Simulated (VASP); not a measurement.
# LuP (P4/nmm) in VASP: single point with PBEsol

Aim: the single point of LuP with PBEsol.

Everything below comes from runs of VASP 6.6.1. Logs are shortened: lines on timing, memory, paths and dates and some standing lists are left out, and cuts for length are marked.

### Step 1. The cell of the first run

It takes space group P4/nmm (No. 129, tetragonal). The conventional cell has a = 4.779 Å, b = 4.779 Å, c = 3.313 Å, α = 90.00°, β = 90.00°, γ = 90.00°. Within 3.7 Å of Lu (site symmetry 4mm) lie 8 P at 2.77 to 3.06 Å and 6 Lu at 3.31 to 3.42 Å. P (site symmetry -4m2) has 8 Lu at 2.77 to 3.06 Å and 6 P at 3.31 to 3.38 Å within 3.7 Å.

### Step 2. Single point, PBEsol

The input, INCAR:

```
SYSTEM = LuP
ALGO     = Normal         ! electronic algorithm
EDIFF    = 1E-6           ! SCF threshold, eV
ENCUT    = 520            ! plane-wave cutoff, eV
GGA      = PS             ! functional
ISIF     = 2              ! what is computed and relaxed
ISMEAR   = 0              ! smearing method
LASPH    = .True.         ! aspherical terms in the spheres
LCHARG   = .False.        ! write CHGCAR
LREAL    = .False.        ! projectors in reciprocal space
LWAVE    = .False.        ! write WAVECAR
NBANDS   = 38             ! bands
NELM     = 60             ! most SCF steps
PREC     = Accurate       ! precision mode
SIGMA    = 0.05           ! smearing width, eV
```

The input, KPOINTS:

```
k-points
0
Gamma
  6 6 10
  0 0 0
```

The input, POSCAR:

```
LuP
1.0
    4.7794852540      0.0000000000      0.0000000000
    0.0000000000      4.7794852540      0.0000000000
    0.0000000000      0.0000000000      3.3132788177
Lu P
2 2
Direct
    0.5000000000      0.0000000000      0.4233244274
    0.0000000000      0.5000000000      0.5766755726
    0.0000000000      0.0000000000      0.0000000000
    0.5000000000      0.5000000000      0.0000000000
```

Potentials or basis: VASP PAW PBE potentials, release 64 (Lu, P).

Launch:

```sh
> cat potpaw_PBE.64/Lu/POTCAR potpaw_PBE.64/P/POTCAR > POTCAR
> mpirun -np 1 vasp_std > vasp.out
```

OUTCAR:

```text
SYSTEM = LuP
   EDIFF = 1E-6
   ENCUT = 520
   GGA = PS
   ISIF = 2
   ISMEAR = 0
   LASPH = .True.
   LREAL = .False.
   NELM = 60
   PREC = Accurate

 ion  position               nearest neighbor table
   1  0.500  0.000  0.423-   3 2.77   4 2.77   4 2.77   3 2.77   4 3.06   3 3.06   3 3.06   4 3.06
                             2 3.42   2 3.42   2 3.42   2 3.42
   2  0.000  0.500  0.577-   3 2.77   4 2.77   3 2.77   4 2.77   3 3.06   3 3.06   4 3.06   4 3.06
                             1 3.42   1 3.42   1 3.42   1 3.42
   3  0.000  0.000  0.000-   1 2.77   2 2.77   2 2.77   1 2.77   2 3.06   2 3.06   1 3.06   1 3.06

   4  0.500  0.500  0.000-   1 2.77   2 2.77   1 2.77   2 2.77   2 3.06   1 3.06   2 3.06   1 3.06

  LATTYP: Found a simple tetragonal cell.
 ALAT       =     4.7794852540
 C/A-ratio  =     0.6932292165

  Lattice vectors:

 A1 = (   4.7794852540,   0.0000000000,   0.0000000000)
 A2 = (   0.0000000000,   4.7794852540,   0.0000000000)
 A3 = (   0.0000000000,   0.0000000000,   3.3132788177)

Analysis of symmetry for initial positions (statically):
=====================================================================
 Subroutine PRICEL returns:
 Original cell was already a primitive cell.

 Routine SETGRP: Setting up the symmetry group for a
 simple tetragonal supercell.

 Subroutine GETGRP returns: Found 16 space group operations
 (whereof  8 operations were pure point group operations)
 out of a pool of 16 trial point group operations.

The static configuration has the point symmetry D_2d.
 The point group associated with its full space group is D_4h.

Analysis of symmetry for dynamics (positions and initial velocities):
=====================================================================
 Subroutine PRICEL returns:
 Original cell was already a primitive cell.

 Routine SETGRP: Setting up the symmetry group for a
 simple tetragonal supercell.

 Subroutine GETGRP returns: Found 16 space group operations
 (whereof  8 operations were pure point group operations)
 out of a pool of 16 trial point group operations.

The dynamic configuration has the point symmetry D_2d.
 The point group associated with its full space group is D_4h.

 Subroutine INISYM returns: Found 16 space group operations
 (whereof  8 operations are pure point group operations),
 and found     1 'primitive' translations

----------------------------------------------------------------------------------------

                                     Primitive cell

  volume of cell :      75.6868

  direct lattice vectors                    reciprocal lattice vectors
     4.779485254  0.000000000  0.000000000     0.209227552  0.000000000  0.000000000
     0.000000000  4.779485254  0.000000000     0.000000000  0.209227552  0.000000000
     0.000000000  0.000000000  3.313278818     0.000000000  0.000000000  0.301815831

  length of vectors
     4.779485254  4.779485254  3.313278818     0.209227552  0.209227552  0.301815831

  position of ions in fractional coordinates (direct lattice)
     0.500000000  0.000000000  0.423324427
     0.000000000  0.500000000  0.576675573
     0.000000000  0.000000000  0.000000000
     0.500000000  0.500000000  0.000000000

  ion indices of the primitive-cell ions
   primitive index   ion index
                 1           1
                 2           2
                 3           3
                 4           4

----------------------------------------------------------------------------------------

 KPOINTS: k-points

Automatic generation of k-mesh.
 Grid dimensions read from file:
 generate k-points for:    6    6   10

 Generating k-lattice:

  Cartesian coordinates                     Fractional coordinates (reciprocal lattice)
     0.034871259  0.000000000  0.000000000     0.166666667  0.000000000  0.000000000
     0.000000000  0.034871259  0.000000000     0.000000000  0.166666667  0.000000000
     0.000000000  0.000000000  0.030181583     0.000000000  0.000000000  0.100000000

  Length of vectors
     0.034871259  0.034871259  0.030181583

  Shift w.r.t. Gamma in fractional coordinates (k-lattice)
     0.000000000  0.000000000  0.000000000

 Subroutine IBZKPT returns following result:
 ===========================================

 Found     60 irreducible k-points:

 Following reciprocal coordinates:
            Coordinates               Weight
  0.000000  0.000000  0.000000      1.000000
  0.166667  0.000000  0.000000      4.000000
  0.333333  0.000000  0.000000      4.000000
  0.500000  0.000000  0.000000      2.000000
  0.166667  0.166667  0.000000      4.000000
  0.333333  0.166667  0.000000      8.000000
[... 16 lines left out ...]
  0.333333  0.000000  0.200000      8.000000
  0.500000  0.000000  0.200000      4.000000
 [... further k-points ...]
   k-points           NKPTS =     60   k-points in BZ     NKDIM =     60   number of bands    NBANDS=     38
   number of dos      NEDOS =    301   number of ions     NIONS =      4
   total plane-waves  NPLWV =  36288
   dimension x,y,z NGX =    36 NGY =   36 NGZ =   28
   dimension x,y,z NGXF=    72 NGYF=   72 NGZF=   56
   ions per type =               2   2
   NGX,Y,Z   is equivalent  to a cutoff of  12.52, 12.52, 14.05 a.u.
   NGXF,Y,Z  is equivalent  to a cutoff of  25.04, 25.04, 28.10 a.u.
 SYSTEM =  LuP
   PREC   = accura    normal or accurate (medium, high low for compatibility)
   ISTART =      0    job   : 0-new  1-cont  2-samecut
   ICHARG =      2    charge: 1-file 2-atom 10-const
   ISPIN  =      1    spin polarized calculation?
   LNONCOLLINEAR =      F non collinear calculations
   LSORBIT =      F    spin-orbit coupling
   LASPH  =      T    aspherical Exc in radial PAW
   ENCUT  =  520.0 eV  38.22 Ry    6.18 a.u.   8.89  8.89  6.16*2*pi/ulx,y,z
   NELM   =     60;   NELMIN=  2; NELMDL= -5     # of ELM steps
   EDIFF  = 0.1E-05   stopping-criterion for ELM
   LREAL  =      F    real-space projection
[... 7 lines left out ...]
   TEBEG  =    0.0;   TEEND  =   0.0 temperature during run
   PSTRESS=    0.0 pullay stress
   NELECT =      60.0000    total number of electrons
   NUPDOWN=      -1.0000    fix difference up-down
   EMIN   =  10.00;   EMAX   =-10.00  energy-range for DOS
   EFERMI =   0.00;   METHOD = LEGACY
   ISMEAR =     0;   SIGMA  =   0.05  broadening in eV -4-tet -1-fermi 0-gaus
   EFERMI_NEDOS =   21; number of points for ismear=-14 and -15
   IALGO  =     38    algorithm
   IMIX   =      4    mixing-type and parameters
     AMIX     =   0.40;   BMIX     =  1.00
     AMIX_MAG =   1.60;   BMIX_MAG =  1.00
  volume/ion in A,a.u.               =      18.92       127.69
  Fermi-wavevector in a.u.,A,eV,Ry     =   1.515137  2.863193 31.234070  2.295639
  Thomas-Fermi vector in A             =   2.624701
   LORBIT       =      0    0 simple, 1 ext, 2 COOP (PROOUT), +10 PAW based schemes
   GGA     = PS    functional components
   LHFCALC =     F    Hartree Fock is set to
   AEXX    =    0.0000 exact exchange contribution
   IVDW    =     0    specifies the selected vdW correction
   LEPSILON=     F    determine dielectric tensor
   LRPA    =     F    only Hartree local field effects (RPA)
 non-spin polarized calculation
 Gauss-broadening in eV      SIGMA  =   0.05
  energy-cutoff  :      520.00
  volume of cell :       75.69
 maximum number of plane-waves:      2068
 NGX is ok and might be reduce to    36
   NGX = 17   NGY = 17   NGZ = 13

 number of electron      59.9999993 magnetization

 Free energy of the ion-electron system (eV)
  ---------------------------------------------------
  ext. energy  EPLUGINS =         0.00000000
  ---------------------------------------------------
  free energy    TOTEN  =       -25.62293268 eV

  energy without entropy =      -25.62118262  energy(sigma->0) =      -25.62205765

 E-fermi :   5.4348     XC(G=0): -11.7251

 val. band max:        5.4085364244   @ k =   0.0000   0.0000   0.1000
 cond. band min:       5.4373982405   @ k =   0.0000   0.0000   0.3000
 fundamental gap:      0.0288618161
 Fermi energy:         5.4347832465

 k-point     1 :       0.0000    0.0000    0.0000
  band No.  band energies     occupation
      1     -50.7082      2.00000
      2     -50.6839      2.00000
      3     -21.5616      2.00000
      4     -21.5616      2.00000
      5     -21.2801      2.00000
      6     -21.2801      2.00000
[... 30 lines left out ...]
     37       9.6298      0.00000
     38       9.8246      0.00000

 k-point     2 :       0.1667    0.0000    0.0000
  band No.  band energies     occupation
      1     -50.7066      2.00000
      2     -50.6855      2.00000
      3     -21.5483      2.00000
      4     -21.5431      2.00000
      5     -21.3058      2.00000
      6     -21.2993      2.00000
[... 30 lines left out ...]
     37       9.5931      0.00000
     38       9.6938      0.00000

 k-point     3 :       0.3333    0.0000    0.0000
  band No.  band energies     occupation
      1     -50.7021      2.00000
      2     -50.6899      2.00000
      3     -21.5084      2.00000
      4     -21.4923      2.00000
      5     -21.3693      2.00000
      6     -21.3515      2.00000
[... 30 lines left out ...]
     37       9.4510      0.00000
     38      10.6619      0.00000

 k-point     4 :       0.5000    0.0000    0.0000
  band No.  band energies     occupation
      1     -50.6960      2.00000
      2     -50.6960      2.00000
      3     -21.4445      2.00000
      4     -21.4445      2.00000
      5     -21.4222      2.00000
      6     -21.4222      2.00000
[... 30 lines left out ...]
     37      10.1955      0.00000
     38      10.1955      0.00000
[... 703 lines left out ...]
      4     -21.5206      2.00000
      5     -21.3915      2.00000
      6     -21.3434      2.00000
[... 30 lines left out ...]
     37      10.4427      0.00000
     38      10.8551      0.00000

 k-point    23 :       0.3333    0.0000    0.2000
  band No.  band energies     occupation
      1     -50.6958      2.00000
      2     -50.6839      2.00000
      3     -21.4927      2.00000
      4     -21.4716      2.00000
      5     -21.3848      2.00000
      6     -21.3671      2.00000
[... 30 lines left out ...]
     37      10.6180      0.00000
     38      10.9754      0.00000

 k-point    24 :       0.5000    0.0000    0.2000
  band No.  band energies     occupation
      1     -50.6898      2.00000
      2     -50.6898      2.00000
      3     -21.4387      2.00000
      4     -21.4387      2.00000
      5     -21.4041      2.00000
      6     -21.4041      2.00000
[... 30 lines left out ...]
     37      11.0443      0.00000
     38      11.0814      0.00000

 [... further k-points ...]

------------------------ aborting loop because EDIFF is reached ----------------------------------------

  FORCE on cell =-STRESS in cart. coord.  units (eV):
  Direction    XX          YY          ZZ          XY          YZ          ZX
  --------------------------------------------------------------------------------------
  -------------------------------------------------------------------------------------
  Total        0.1876140      0.1876140      0.1725827      0.0000000      0.0000000      0.0000000
  in kB        3.9715102      3.9715102      3.6533200      0.0000000      0.0000000      0.0000000
  external PRESSURE =       3.8654468 kB  Pullay stress =       0.0000000 kB

 VOLUME and BASIS-vectors are now :
 -----------------------------------------------------------------------------
  energy-cutoff  :      520.00
  volume of cell :       75.69
      direct lattice vectors                 reciprocal lattice vectors
     4.779485254  0.000000000  0.000000000     0.209227552  0.000000000  0.000000000
     0.000000000  4.779485254  0.000000000     0.000000000  0.209227552  0.000000000
     0.000000000  0.000000000  3.313278818     0.000000000  0.000000000  0.301815831

 POSITION                                       TOTAL-FORCE (eV/Angst)
 -----------------------------------------------------------------------------------
      2.38974      0.00000      1.40259         0.000000      0.000000      0.008197
      0.00000      2.38974      1.91069        -0.000000      0.000000     -0.008197
      0.00000      0.00000      0.00000        -0.000000      0.000000      0.000000
      2.38974      2.38974      0.00000         0.000000     -0.000000      0.000000
 -----------------------------------------------------------------------------------
    total drift:                                0.000000      0.000000      0.000000

  FREE ENERGIE OF THE ION-ELECTRON SYSTEM (eV)
  ---------------------------------------------------
  free  energy   TOTEN  =       -25.6229326848 eV

  energy  without entropy=      -25.6211826232  energy(sigma->0) =      -25.62205765
```

Wall time 70 s (1 thread of Intel Xeon 6975P-C (Granite Rapids), shared host); peak memory 0.28 GiB.

Results:

- Free energy: -25.6229 eV
- Pressure: 0.4 GPa
- Largest force: 0.008 eV/Å
- Band gap on the k mesh: zero (bands 30 and 31 overlap by 0.45 eV)

Forces on the atoms (eV/Å):
```
Lu   0.000  0.000  0.008
Lu   0.000  0.000 -0.008
P    0.000  0.000  0.000
P    0.000  0.000  0.000
```

Levels at points of the mesh, in eV from the Fermi level:
| k point | band 26 | band 27 | band 28 | band 29 | band 30 | band 31 | band 32 | band 33 | band 34 | band 35 |
| --- | --- | --- | --- | --- | --- | --- | --- | --- | --- | --- |
| (0.00, 0.00, 0.00) | -3.48 | -1.73 | -0.89 | -0.63 | 0.10 | 0.10 | 0.69 | 1.28 | 2.97 | 2.97 |
| (0.50, 0.00, 0.00) | -3.86 | -2.84 | -2.84 | -0.35 | -0.35 | 1.10 | 1.10 | 2.85 | 2.85 | 3.68 |
| (0.50, 0.50, 0.00) | -4.86 | -1.22 | -1.22 | -0.44 | -0.44 | 0.52 | 0.52 | 3.75 | 3.75 | 5.32 |
| (0.00, 0.00, 0.50) | -4.63 | -4.59 | -4.59 | -1.12 | -1.12 | 0.76 | 3.67 | 3.67 | 4.01 | 4.33 |
| (0.50, 0.00, 0.50) | -4.52 | -3.33 | -3.33 | -1.40 | -1.40 | 1.40 | 1.40 | 1.85 | 1.85 | 3.08 |
| (0.50, 0.50, 0.50) | -3.52 | -3.43 | -3.43 | -1.14 | -1.14 | 0.76 | 0.76 | 2.18 | 2.18 | 3.05 |

Caveat: semilocal functionals underestimate gaps, and a narrow one can read as zero; the PAW data sets were made with another functional, which shifts forces and pressure a little; spin-orbit coupling is left out, which moves the levels of the heavy elements.

The gap in the log of VASP goes by the Fermi energy; the results here count the filled bands.